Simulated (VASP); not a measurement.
Level of theory: modified Becke-Johnson potential (mBJ), VASP's PBE PAW potentials (set 64) (plane waves; VASP).

The input files of a VASP run:

### KPOINTS
```
Automatic mesh
0
Gamma
4 4 4
0 0 0
```

### POSCAR
```
Zn4S3Se
1
    5.5143424318     0.0000000000     0.0000000000
    0.0000000000     5.5143424318     0.0000000000
    0.0000000000     0.0000000000     5.5143424318
Zn S Se
4 3 1
Direct
  0.9934243868   0.0065756132   0.0065756132
  0.5065756132   0.4934243868   0.0065756132
  0.5065756132   0.0065756132   0.4934243868
  0.9934243868   0.4934243868   0.4934243868
  0.2500000000   0.2500000000   0.2500000000
  0.7500000000   0.7500000000   0.2500000000
  0.7500000000   0.2500000000   0.7500000000
  0.2500000000   0.7500000000   0.7500000000
```

### INCAR
```
LCHARG  =  .False.
ENCUT  =  400   # plane-wave cut-off (eV)
LREAL  =  .False.   # projection in real space or not
LMAXMIX  =  4
LWAVE  =  .False.
ISMEAR  =  0   # Gaussian
SYSTEM  =  Zn4S3Se
SIGMA  =  0.05
EDIFF  =  1E-6
ISIF  =  0
METAGGA  =  MBJ
ALGO  =  Normal   # blocked Davidson
PREC  =  Accurate
LASPH  =  .True.   # aspherical one-centre terms
LMIXTAU  =  .True.
NELM  =  200   # most electronic steps
```

POTCAR, in this order: Zn S Se (PBE.64 set). Program: vasp_std. Read from the step before: WAVECAR.

Output

### OSZICAR
```
       N       E                     dE             d eps       ncg     rms          rms(c)
DAV:   1     0.612649788270E+03    0.61265E+03   -0.67380E+00  1034   0.315E+01    0.957E+00
DAV:   2     0.611596257754E+03   -0.10535E+01   -0.95150E+00   876   0.212E+01    0.322E+01
DAV:   3     0.610619077269E+03   -0.97718E+00   -0.11830E+00   940   0.676E+00    0.379E+01
DAV:   4     0.611306176857E+03    0.68710E+00   -0.92787E-01   885   0.412E+00    0.273E+01
DAV:   5     0.614929157810E+03    0.36230E+01   -0.12731E+00   879   0.483E+00    0.138E+01
DAV:   6     0.615853097979E+03    0.92394E+00   -0.11609E-01   875   0.187E+00    0.116E+01
DAV:   7     0.615993160967E+03    0.14006E+00   -0.17532E-02   972   0.673E-01    0.117E+01
DAV:   8     0.616330190626E+03    0.33703E+00   -0.11930E-02   872   0.655E-01    0.928E+00
DAV:   9     0.617927256532E+03    0.15971E+01   -0.87520E-02   888   0.194E+00    0.254E+00
DAV:  10     0.617768322821E+03   -0.15893E+00   -0.32737E-02   909   0.114E+00    0.159E+00
DAV:  11     0.617972385207E+03    0.20406E+00   -0.70177E-03   960   0.652E-01    0.130E+00
DAV:  12     0.618000185094E+03    0.27800E-01   -0.86311E-03   961   0.479E-01    0.104E+00
DAV:  13     0.618184713692E+03    0.18453E+00   -0.73447E-03   971   0.409E-01    0.667E-01
DAV:  14     0.618308132382E+03    0.12342E+00   -0.45758E-03   926   0.310E-01    0.394E-01
DAV:  15     0.618341640929E+03    0.33509E-01   -0.15222E-03   912   0.220E-01    0.354E-01
DAV:  16     0.618388729873E+03    0.47089E-01   -0.25048E-04   893   0.923E-02    0.104E-01
DAV:  17     0.618387649707E+03   -0.10802E-02   -0.14695E-04   899   0.723E-02    0.105E-01
DAV:  18     0.618390238112E+03    0.25884E-02   -0.27364E-05   926   0.331E-02    0.858E-02
DAV:  19     0.618385706629E+03   -0.45315E-02   -0.72469E-06   798   0.158E-02    0.690E-02
DAV:  20     0.618379794773E+03   -0.59119E-02   -0.22354E-06   705   0.880E-03    0.197E-02
DAV:  21     0.618378581532E+03   -0.12132E-02   -0.14075E-06   598   0.671E-03    0.160E-02
DAV:  22     0.618378260421E+03   -0.32111E-03   -0.15426E-07   493   0.257E-03    0.149E-02
DAV:  23     0.618377057328E+03   -0.12031E-02   -0.94732E-08   481   0.202E-03    0.702E-03
DAV:  24     0.618376453749E+03   -0.60358E-03   -0.65201E-08   475   0.175E-03    0.150E-03
DAV:  25     0.618376066926E+03   -0.38682E-03   -0.27491E-08   466   0.864E-04    0.284E-03
DAV:  26     0.618376316691E+03    0.24976E-03   -0.10719E-08   457   0.634E-04    0.104E-03
DAV:  27     0.618376235511E+03   -0.81180E-04   -0.28917E-09   457   0.419E-04    0.201E-03
DAV:  28     0.618376317112E+03    0.81601E-04   -0.18528E-09   457   0.361E-04    0.174E-03
DAV:  29     0.618376505240E+03    0.18813E-03   -0.17130E-09   457   0.210E-04    0.333E-04
DAV:  30     0.618376548870E+03    0.43630E-04   -0.59239E-10   457   0.178E-04    0.268E-04
DAV:  31     0.618376578698E+03    0.29828E-04   -0.23045E-10   457   0.113E-04    0.134E-04
DAV:  32     0.618376595594E+03    0.16896E-04   -0.88014E-11   457   0.599E-05    0.375E-05
DAV:  33     0.618376593212E+03   -0.23818E-05   -0.37612E-11   457   0.392E-05    0.577E-05
DAV:  34     0.618376598590E+03    0.53775E-05   -0.64765E-12   457   0.256E-05    0.260E-05
DAV:  35     0.618376602179E+03    0.35890E-05   -0.10676E-11   451   0.163E-05    0.165E-05
DAV:  36     0.618376600608E+03   -0.15705E-05    0.62644E-12   448   0.107E-05    0.369E-05
DAV:  37     0.618376602336E+03    0.17279E-05    0.29723E-12   448   0.836E-06    0.217E-05
DAV:  38     0.618376602901E+03    0.56499E-06   -0.10590E-11   448   0.547E-06
   1 F= 0.61837660E+03 E0= 0.61837660E+03  d E =-.263965E-12
```

File OUTCAR:
```
------------------------ aborting loop because EDIFF is reached ----------------------------------------
  volume of cell :      167.68
      direct lattice vectors                 reciprocal lattice vectors
     5.514342432  0.000000000  0.000000000     0.181345285  0.000000000  0.000000000
     0.000000000  5.514342432  0.000000000     0.000000000  0.181345285  0.000000000
     0.000000000  0.000000000  5.514342432     0.000000000  0.000000000  0.181345285
 POSITION                                       TOTAL-FORCE (eV/Angst)
 -----------------------------------------------------------------------------------
      5.47808      0.03626      0.03626         0.371832     -0.371832     -0.371832
      2.79343      2.72091      0.03626        -0.371832      0.371832     -0.371832
      2.79343      0.03626      2.72091        -0.371832     -0.371832      0.371832
      5.47808      2.72091      2.72091         0.371832      0.371832      0.371832
      1.37859      1.37859      1.37859        -0.000000      0.000000      0.000000
      4.13576      4.13576      1.37859        -0.000000      0.000000      0.000000
      4.13576      1.37859      4.13576         0.000000      0.000000      0.000000
      1.37859      4.13576      4.13576        -0.000000      0.000000      0.000000
 -----------------------------------------------------------------------------------
    total drift:                               -0.000001     -0.000001     -0.000000
  FREE ENERGIE OF THE ION-ELECTRON SYSTEM (eV)
  ---------------------------------------------------
  free  energy   TOTEN  =       618.3766029012 eV

  energy  without entropy=      618.3766029012  energy(sigma->0) =      618.37660290

     CMBJ =    1.0000

     CMBJA=   -0.0120

     CMBJB=    1.0230

     CMBJE=    0.5000

    CMBJ =    1.2835
```
(Selected blocks of OUTCAR.)

**OUTCAR**
```
 val. band max:        2.0165489617   @ k =   0.0000   0.0000   0.0000

 cond. band min:       5.2725588562   @ k =   0.0000   0.0000   0.0000


 Fermi energy:         2.2528464035

 k-point     1 :       0.0000    0.0000    0.0000
  band No.  band energies     occupation
      1     -10.8795      2.00000
      2      -9.9573      2.00000
      3      -9.9573      2.00000
      4      -9.6612      2.00000
      5      -3.8914      2.00000
      6      -3.8914      2.00000
      7      -3.8914      2.00000
      8      -3.7734      2.00000
      9      -3.7734      2.00000
     10      -3.7734      2.00000
     11      -3.5841      2.00000
     12      -3.5841      2.00000
     13      -3.5841      2.00000
     14      -3.5655      2.00000
     15      -3.5655      2.00000
     16      -3.5655      2.00000
     17      -3.3458      2.00000
     18      -3.3458      2.00000
     19      -3.2838      2.00000
     20      -3.2838      2.00000
     21      -3.2838      2.00000
     22      -3.2165      2.00000
     23      -3.1733      2.00000
     24      -3.1733      2.00000
     25      -1.9928      2.00000
     26      -1.9928      2.00000
     27      -1.9928      2.00000
     28      -0.0646      2.00000
     29      -0.0646      2.00000
     30      -0.0646      2.00000
     31       0.1533      2.00000
     32       0.1533      2.00000
     33       0.1533      2.00000
     34       2.0165      2.00000
     35       2.0165      2.00000
     36       2.0165      2.00000
     37       5.2726      0.00000
     38       6.2631      0.00000
     39       6.5316      0.00000
     40       6.5316      0.00000
     41       7.0445      0.00000
     42       7.0445      0.00000
     43       7.0445      0.00000

 k-point     2 :       0.2500    0.0000    0.0000
  band No.  band energies     occupation
      1     -10.7542      2.00000
      2     -10.0821      2.00000
      3      -9.9559      2.00000
      4      -9.6992      2.00000
      5      -3.8939      2.00000
...
```

mBJ is a potential without an energy functional, so only the levels count.

The cell's shape comes from a PBE relaxation.
